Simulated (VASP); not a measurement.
## How U changes linear Cu chain, spacing 2.521 A

Wanted: how far the results for linear Cu chain, spacing 2.521 A hang on the Hubbard correction.

Main program and level: VASP 6.6.1; LDA, spin-polarised from a ferromagnetic start; plane waves and PAW (Cu), in the first sound run; inputs show where later runs differ.

Report form: the programs' logs are mostly left out.

## 1. The starting structure

The cell holds 2 atoms: 2 Cu. Cell: a = 12.000 Å, b = 12.000 Å, c = 5.042 Å, α = 90.0°, β = 90.0°, γ = 90.0°. It derives from Cu (linear Cu chain, spacing 2.521 A), repeated 1×1×2. model lattice. Vacuum lies along a and b. The structure's axis is c.

Structure file:

```cif
data_structure
_symmetry_space_group_name_H-M 'P 1'
_symmetry_Int_Tables_number 1
_cell_length_a 12.0000
_cell_length_b 12.0000
_cell_length_c 5.0420
_cell_angle_alpha 90.000
_cell_angle_beta 90.000
_cell_angle_gamma 90.000
_cell_volume 726.05
loop_
_atom_site_label
_atom_site_type_symbol
_atom_site_fract_x
_atom_site_fract_y
_atom_site_fract_z
_atom_site_occupancy
Cu1 Cu 0.50000 0.50000 0.00000 1
Cu2 Cu 0.50000 0.50000 0.50000 1
```

## 2. Series over U, start order fm, U 0

U penalises partly filled orbitals; repeating the run over U shows how far moments and gap depend on it.

Input file INCAR:

```
SYSTEM = Cu
PREC = Normal
ENCUT = 360
EDIFF = 1E-06
NELM = 150
ISMEAR = 1
SIGMA = 0.1
LREAL = .FALSE.
ALGO = Normal
GGA = CA
NBANDS = 20
ISPIN = 2
MAGMOM = 0.6 0.6
LASPH = .TRUE.
LMAXMIX = 4
LORBIT = 11
LWAVE = .FALSE.
LCHARG = .FALSE.
NCORE = 2
AMIX = 0.2
BMIX = 1E-04
AMIX_MAG = 0.8
BMIX_MAG = 1E-04
NEDOS = 1200
```

Input file POSCAR:

```
Cu
1.0
   12.0000000000      0.0000000000      0.0000000000
    0.0000000000     12.0000000000      0.0000000000
    0.0000000000      0.0000000000      5.0420000000
Cu
2
Direct
    0.5000000000      0.5000000000      0.0000000000
    0.5000000000      0.5000000000      0.5000000000
```

Input file KPOINTS:

```
Automatic mesh
0
Gamma
1 1 8
0 0 0
```

The projector-augmented-wave data sets are Cu (LDA family, release 64).

Started as:

```
$ mpirun -np 2 vasp_std
```

It took 38 s on 2 MPI ranks of AMD EPYC 7R13 (Zen 3), shared host; peak memory 0.35 GiB.

This step gave:

```
electronic cycles                                 : 37
electrons                                         : 22
free energy (TOTEN)                               : -3.816 eV
energy at zero smearing                           : -3.816 eV
Fermi energy                                      : -5.172 eV
moment of the cell, from the last line of the log : -0.2219 μB
labelled metallic, from the levels on this mesh   : yes
```

Spin moment in the PAW sphere by atom:

| atom | spin moment in the PAW sphere (μB) |
| --- | --- |
| Cu1 | -0.0890 |
| Cu2 | -0.0890 |

Energy at zero smearing: -3.81562 eV.

## 3. Series over U, start order AFM, U 0

This step: LDA, spin-polarised from an antiferromagnetic start; plane waves and PAW (Cu) (VASP 6.6.1).

Changes to INCAR since step 2:

```diff
@@ -12,3 +12,3 @@
 ISPIN = 2
-MAGMOM = 0.6 0.6
+MAGMOM = 0.6 -0.6
 LASPH = .TRUE.
```

POSCAR is that of step 2.

KPOINTS is that of step 2.

Started as:

```
$ mpirun -np 2 vasp_std
```

Wall time 19 s (2 MPI ranks); peak memory 0.33 GiB; 37 s of CPU time.

This step gave:

```yaml
electronic_cycles: 17
free_energy_toten: -3.815 eV
energy_at_zero_smearing: -3.814 eV
fermi_energy: -5.166 eV
dos_at_the_fermi_level: 9.757 states/eV/cell
```

The spin moment in the PAW sphere vanishes on all atoms.

The density of states has structure finer than the step of the table below, so its rows give means over 0.5 eV, whole bins alone (the curve runs from -3.49 to 7.95 eV). Peaks (eV: height): total -0.48: 42.1, -0.08: 17.0, 6.70: 16.3, 6.94: 15.8; Cu s -2.41: 1.16, 0.00: 1.17, 0.64: 1.29, 1.64: 1.05; Cu p 3.41: 1.21, 3.77: 1.96, 4.33: 1.08, 6.94: 1.23; Cu d -1.04: 13.6, -0.48: 37.8, -0.08: 14.9.

Means over bins of 0.040 eV. The density of states by energy, zero at the Fermi level; means over each step; values in states/eV/cell:

| energy (eV) | total | Cu s | Cu p | Cu d |
| --- | --- | --- | --- | --- |
| -3.0 | 0.00124 | 0 | 0 | 0 |
| -2.5 | 1.58 | 0.409 | 0.00541 | 0.626 |
| -2.0 | 1.15 | 0.248 | 0.0208 | 0.466 |
| -1.5 | 1.19 | 0.188 | 0.0422 | 0.560 |
| -1.0 | 8.09 | 0.0881 | 0.0646 | 7.19 |
| -0.5 | 25.8 | 0.600 | 0.0631 | 22.7 |
| 0.0 | 7.54 | 0.365 | 0.0444 | 6.32 |
| 0.5 | 1.10 | 0.339 | 0.102 | 0.0129 |
| 1.0 | 0.0403 | 0.00284 | 8.6e-4 | 1.1e-4 |
| 1.5 | 1.07 | 0.263 | 0.173 | 0.00761 |
| 2.0 | 0.0689 | 0.00898 | 0.00591 | 2.5e-4 |
| 2.5 | 0.0397 | 0.00124 | 0.00205 | 1.5e-4 |
| 3.0 | 1.30 | 0.165 | 0.295 | 0.0196 |
| 3.5 | 4.02 | 0 | 0.615 | 0.0341 |
| 4.0 | 2.05 | 0 | 0.340 | 0.0398 |
| 4.5 | 2.03 | 0 | 0.261 | 0.0699 |
| 5.0 | 2.27 | 0.00146 | 0.283 | 0.0884 |
| 5.5 | 2.89 | 0.255 | 0.00612 | 0.0701 |
| 6.0 | 4.63 | 0.0212 | 0.287 | 0.0973 |
| 6.5 | 6.25 | 0.285 | 0.213 | 0.116 |
| 7.0 | 6.56 | 0.00710 | 0.340 | 0.0931 |
| 7.5 | 3.27 | 3.0e-4 | 0.0408 | 0.0143 |

The density of states holds every band computed, so its fall toward the upper end of the range is no gap.

Energy at zero smearing: -3.81428 eV.

## 4. Series over U, start order fm, U 3

This step: LDA, DFT+U (Cu d 3 eV), spin-polarised from a ferromagnetic start; plane waves and PAW (Cu) (VASP 6.6.1).

Changes to INCAR since step 3:

```diff
@@ -12,3 +12,9 @@
 ISPIN = 2
-MAGMOM = 0.6 -0.6
+MAGMOM = 0.6 0.6
+LDAU = .TRUE.
+LDAUTYPE = 2
+LDAUL = 2
+LDAUU = 3
+LDAUJ = 0
+LDAUPRINT = 1
 LASPH = .TRUE.
```

POSCAR is that of step 3.

KPOINTS is that of step 3.

Started as:

```
$ mpirun -np 2 vasp_std
```

It took 17 s on 2 MPI ranks; peak memory 0.34 GiB; 33 s of CPU time.

A U on the itinerant d states of such a compound is hard to justify; it moves the bands at the Fermi level.

The density of states has structure finer than the step of the table below, so its rows give means over 0.5 eV, whole bins alone (the curve runs from -3.76 to 7.96 eV). Peaks (eV: height): total -1.08: 41.6, -0.71: 19.1, 6.58: 21.0, 6.87: 15.6; Cu s -0.84: 1.29, -0.43: 1.15, 0.01: 1.30, 0.74: 1.29; Cu p 3.38: 1.16, 3.75: 1.08, 4.27: 1.04, 5.00: 1.03; Cu d -1.69: 12.2, -1.08: 39.7, -0.71: 15.7.

Means over bins of 0.040 eV. The density of states by energy, zero at the Fermi level; means over each step; values in states/eV/cell:

```
energy (eV)    total     Cu s     Cu p     Cu d
       -3.5        0        0        0        0
       -3.0    0.389   0.0683   3.8e-4    0.213
       -2.5     2.25    0.360   0.0205     1.37
       -2.0     2.04   0.0950   0.0311     1.63
       -1.5     10.4   0.0270   0.0461     9.58
       -1.0     23.8    0.417   0.0462     21.6
       -0.5     5.10    0.540   0.0235     3.54
        0.0     1.15    0.351   0.0505   0.0761
        0.5    0.679    0.202   0.0639  0.00248
        1.0    0.460    0.134   0.0424  0.00165
        1.5    0.457    0.108   0.0691  0.00202
        2.0    0.677    0.164    0.105  0.00308
        2.5  0.00365        0        0        0
        3.0     1.35    0.171    0.292   0.0150
        3.5     4.12   1.7e-4    0.545   0.0336
        4.0     2.13        0    0.405   0.0360
        4.5     1.62        0    0.198   0.0447
        5.0     3.17   0.0215    0.271   0.0776
        5.5     2.20    0.248  0.00356   0.0592
        6.0     4.93   0.0207    0.273   0.0879
        6.5     7.84    0.294    0.233    0.115
        7.0     4.93  0.00476    0.189   0.0513
        7.5     3.11        0   0.0442   0.0103
```

The density of states holds every band computed, so its fall toward the upper end of the range is no gap.

The total moment is the log's last value; OUTCAR's line is one cycle older.

Energy at zero smearing: -2.13663 eV.

## 5. Series over U, start order AFM, U 3

This step: LDA, DFT+U (Cu d 3 eV), spin-polarised from an antiferromagnetic start; plane waves and PAW (Cu) (VASP 6.6.1).

Changes to INCAR since step 4:

```diff
@@ -12,3 +12,3 @@
 ISPIN = 2
-MAGMOM = 0.6 0.6
+MAGMOM = 0.6 -0.6
 LDAU = .TRUE.
```

POSCAR is that of step 4.

KPOINTS is that of step 4.

Started as:

```
$ mpirun -np 2 vasp_std
```

Run time: 14 s. Hardware: 2 MPI ranks; peak memory 0.33 GiB; 27 s of CPU time.

The density of states has structure finer than the step of the table below, so its rows give means over 0.5 eV, whole bins alone (the curve runs from -3.76 to 7.96 eV). Peaks (eV: height): total -1.08: 41.6, -0.71: 19.1, 6.58: 21.0, 6.87: 15.6; Cu s -0.84: 1.29, -0.43: 1.15, 0.01: 1.31, 0.74: 1.29; Cu p 3.38: 1.16, 3.75: 1.08, 4.27: 1.04, 5.00: 1.03; Cu d -1.69: 12.2, -1.08: 39.7, -0.71: 15.7.

Means over bins of 0.040 eV. The density of states by energy, zero at the Fermi level; means over each step; values in states/eV/cell:

```csv
energy (eV),total,Cu s,Cu p,Cu d
-3.5,0,0,0,0
-3.0,0.383,0.0673,3.7e-4,0.211
-2.5,2.26,0.362,0.0206,1.38
-2.0,2.03,0.0951,0.0312,1.62
-1.5,10.4,0.0270,0.0461,9.57
-1.0,23.8,0.415,0.0462,21.6
-0.5,5.14,0.543,0.0236,3.57
0.0,1.15,0.351,0.0505,0.0760
0.5,0.668,0.199,0.0628,0.00247
1.0,0.469,0.137,0.0434,0.00170
1.5,0.449,0.106,0.0676,0.00200
2.0,0.689,0.166,0.106,0.00313
2.5,0.00354,0,0,0
3.0,1.34,0.172,0.293,0.0150
3.5,4.11,1.8e-4,0.544,0.0332
4.0,2.13,0,0.406,0.0361
4.5,1.63,0,0.200,0.0452
5.0,3.17,0.0215,0.272,0.0775
5.5,2.20,0.248,0.00348,0.0594
6.0,4.94,0.0208,0.273,0.0880
6.5,7.83,0.293,0.233,0.115
7.0,4.91,0.00483,0.190,0.0523
7.5,3.13,0,0.0248,0.0174
```

The density of states holds every band computed, so its fall toward the upper end of the range is no gap.

Energy at zero smearing: -2.13663 eV.

## 6. Series over U, start order fm, U 4

This step: LDA, DFT+U (Cu d 4 eV), spin-polarised from a ferromagnetic start; plane waves and PAW (Cu) (VASP 6.6.1).

Changes to INCAR since step 5:

```diff
@@ -12,8 +12,8 @@
 ISPIN = 2
-MAGMOM = 0.6 -0.6
+MAGMOM = 0.6 0.6
 LDAU = .TRUE.
-LDAUTYPE = 2
+LDAUTYPE = 1
 LDAUL = 2
-LDAUU = 3
-LDAUJ = 0
+LDAUU = 4
+LDAUJ = 0.9
 LDAUPRINT = 1
```

POSCAR is that of step 5.

KPOINTS is that of step 5.

Started as:

```
$ mpirun -np 2 vasp_std
```

Elapsed: 17 s, on 2 MPI ranks; peak memory 0.34 GiB; 33 s of CPU time.

The density of states has structure finer than the step of the table below, so its rows give means over 0.5 eV, whole bins alone (the curve runs from -3.79 to 7.96 eV). Peaks (eV: height): total -1.76: 13.0, -1.15: 40.6, 6.58: 20.9, 6.86: 15.3; Cu s -0.86: 1.32, -0.46: 1.21, -0.01: 1.35, 0.72: 1.25; Cu p 3.41: 1.14, 3.73: 1.03, 4.99: 1.02, 5.89: 0.999; Cu d -1.76: 12.0, -1.10: 38.6.

Means over bins of 0.041 eV. The density of states by energy, zero at the Fermi level; means over each step; values in states/eV/cell:

```
energy (eV)    total     Cu s     Cu p     Cu d
       -3.5        0        0        0        0
       -3.0    0.620    0.106   9.3e-4    0.357
       -2.5     2.01    0.304   0.0196     1.25
       -2.0     2.85   0.0895   0.0302     2.40
       -1.5     9.68   0.0242   0.0459     8.93
       -1.0     24.7    0.462   0.0459     22.4
       -0.5     3.83    0.515   0.0227     2.33
        0.0     1.13    0.349   0.0508   0.0703
        0.5    0.649    0.192   0.0609  0.00221
        1.0    0.490    0.143   0.0453  0.00164
        1.5    0.429    0.100   0.0639  0.00181
        2.0    0.705    0.171    0.109  0.00309
        2.5  0.00295        0        0        0
        3.0     1.36    0.170    0.292   0.0145
        3.5     4.12   1.6e-4    0.543   0.0330
        4.0     2.12        0    0.401   0.0358
        4.5     1.60        0    0.195   0.0437
        5.0     3.16   0.0218    0.270   0.0763
        5.5     2.13    0.245  0.00319   0.0577
        6.0     4.92   0.0203    0.269   0.0868
        6.5     7.81    0.290    0.231    0.114
        7.0     4.86  0.00468    0.186   0.0506
        7.5     3.08        0   0.0400   0.0114
```

The density of states holds every band computed, so its fall toward the upper end of the range is no gap.

The total moment is the log's last value; OUTCAR's line is one cycle older.

Energy at zero smearing: -2.08299 eV.

## 7. Series over U, start order AFM, U 4

This step: LDA, DFT+U (Cu d 4 eV), spin-polarised from an antiferromagnetic start; plane waves and PAW (Cu) (VASP 6.6.1).

Changes to INCAR since step 6:

```diff
@@ -12,3 +12,3 @@
 ISPIN = 2
-MAGMOM = 0.6 0.6
+MAGMOM = 0.6 -0.6
 LDAU = .TRUE.
```

POSCAR is that of step 6.

KPOINTS is that of step 6.

Started as:

```
$ mpirun -np 2 vasp_std
```

Wall time 15 s (2 MPI ranks); peak memory 0.33 GiB.

Energy at zero smearing: -2.08299 eV.

## 8. Series over U, start order fm, U 5

This step: LDA, DFT+U (Cu d 5 eV), spin-polarised from a ferromagnetic start; plane waves and PAW (Cu) (VASP 6.6.1).

Changes to INCAR since step 7:

```diff
@@ -12,8 +12,8 @@
 ISPIN = 2
-MAGMOM = 0.6 -0.6
+MAGMOM = 0.6 0.6
 LDAU = .TRUE.
-LDAUTYPE = 1
+LDAUTYPE = 2
 LDAUL = 2
-LDAUU = 4
-LDAUJ = 0.9
+LDAUU = 5
+LDAUJ = 0
 LDAUPRINT = 1
```

POSCAR is that of step 7.

KPOINTS is that of step 7.

Started as:

```
$ mpirun -np 2 vasp_std
```

The job ended after 18 s (2 MPI ranks; peak memory 0.33 GiB).

Energy at zero smearing: -1.15082 eV.

## 9. Series over U, start order AFM, U 5

This step: LDA, DFT+U (Cu d 5 eV), spin-polarised from an antiferromagnetic start; plane waves and PAW (Cu) (VASP 6.6.1).

Changes to INCAR since step 8:

```diff
@@ -12,3 +12,3 @@
 ISPIN = 2
-MAGMOM = 0.6 0.6
+MAGMOM = 0.6 -0.6
 LDAU = .TRUE.
```

POSCAR is that of step 8.

KPOINTS is that of step 8.

Started as:

```
$ mpirun -np 2 vasp_std
```

Wall time 15 s (2 MPI ranks); peak memory 0.33 GiB; 29 s of CPU time.

Energy at zero smearing: -1.15082 eV.

## 10. Series over U, start order fm, U 8

This step: LDA, DFT+U (Cu d 8 eV), spin-polarised from a ferromagnetic start; plane waves and PAW (Cu) (VASP 6.6.1).

Changes to INCAR since step 9:

```diff
@@ -12,3 +12,3 @@
 ISPIN = 2
-MAGMOM = 0.6 -0.6
+MAGMOM = 0.6 0.6
 LDAU = .TRUE.
@@ -16,3 +16,3 @@
 LDAUL = 2
-LDAUU = 5
+LDAUU = 8
 LDAUJ = 0
```

POSCAR is that of step 9.

KPOINTS is that of step 9.

Started as:

```
$ mpirun -np 2 vasp_std
```

It took 18 s on 2 MPI ranks; peak memory 0.33 GiB.

Energy at zero smearing: 0.14678 eV.

## 11. Series over U, start order AFM, U 8

This step: LDA, DFT+U (Cu d 8 eV), spin-polarised from an antiferromagnetic start; plane waves and PAW (Cu) (VASP 6.6.1).

Changes to INCAR since step 10:

```diff
@@ -12,3 +12,3 @@
 ISPIN = 2
-MAGMOM = 0.6 0.6
+MAGMOM = 0.6 -0.6
 LDAU = .TRUE.
```

POSCAR is that of step 10.

KPOINTS is that of step 10.

Started as:

```
$ mpirun -np 2 vasp_std
```

Run time: 14 s. Hardware: 2 MPI ranks; peak memory 0.33 GiB; 28 s of CPU time.

Energy at zero smearing: 0.14678 eV.

## 12. Summary

This step: DFT+U series, LDA; plane waves and PAW (VASP 6.6.1).

This step runs nothing: it gathers the runs above.

Energies at different U are not comparable. U series, by row:

```
U (eV)  J (eV)  LDAUTYPE  start  energy (eV/atom)  mean moment (μB)  gap on the mesh (eV)
     0       0         -     fm            -1.908             0.089                     0
     0       0         -    afm            -1.907                 0                     0
     3       0         2     fm            -1.068             0.001                     0
     3       0         2    afm            -1.068                 0                     0
     4     0.9         1     fm            -1.042             0.001                     0
     4     0.9         1    afm            -1.042                 0                     0
     5       0         2     fm           -0.5754                 0                     0
     5       0         2    afm           -0.5754                 0                     0
     8       0         2     fm           0.07339                 0                     0
     8       0         2    afm           0.07339                 0                     0
```

## 13. Outcome

```json
{
 "U = 0 eV, J = 0 eV, fm start": "mean size of the moments 0.09 μB",
 "U = 0 eV, J = 0 eV, afm start": "mean size of the moments 0.00 μB",
 "U = 3 eV, J = 0 eV, fm start": "mean size of the moments 0.00 μB",
 "U = 3 eV, J = 0 eV, afm start": "mean size of the moments 0.00 μB",
 "U = 4 eV, J = 0.9 eV, fm start": "mean size of the moments 0.00 μB",
 "U = 4 eV, J = 0.9 eV, afm start": "mean size of the moments 0.00 μB",
 "U = 5 eV, J = 0 eV, fm start": "mean size of the moments 0.00 μB",
 "U = 5 eV, J = 0 eV, afm start": "mean size of the moments 0.00 μB",
 "U = 8 eV, J = 0 eV, fm start": "mean size of the moments 0.00 μB",
 "U = 8 eV, J = 0 eV, afm start": "mean size of the moments 0.00 μB"
}
```

**Reading.** For the ferromagnetic start without J, from U = 0 to 8 eV the mean moment goes from 0.09 to 0.00 μB, the cell stays metallic. A jump between neighbouring rows can also mean that the runs ended in different spin or orbital states. U acts inside the PAW spheres, so the same number means something else in a code with other projectors.

[Lines on the potential files, build, host, timing and source positions are cut from VASP's logs without a mark.]

[Logs are printed without paths, hosts, clocks, repeated set-up lines and the standing remarks that a program may print on its own settings, such as how far it seeks lower states.]

[Hosts, paths, dates, database ids (printed as entryN), source tags and the programs' standing remarks are cut or masked in the printed files.]

[In band tables of VASP the shares of atoms and orbitals are scaled to a sum of 1 inside the atoms' spheres.]

[Runs that stopped without an error message from VASP are left out.]
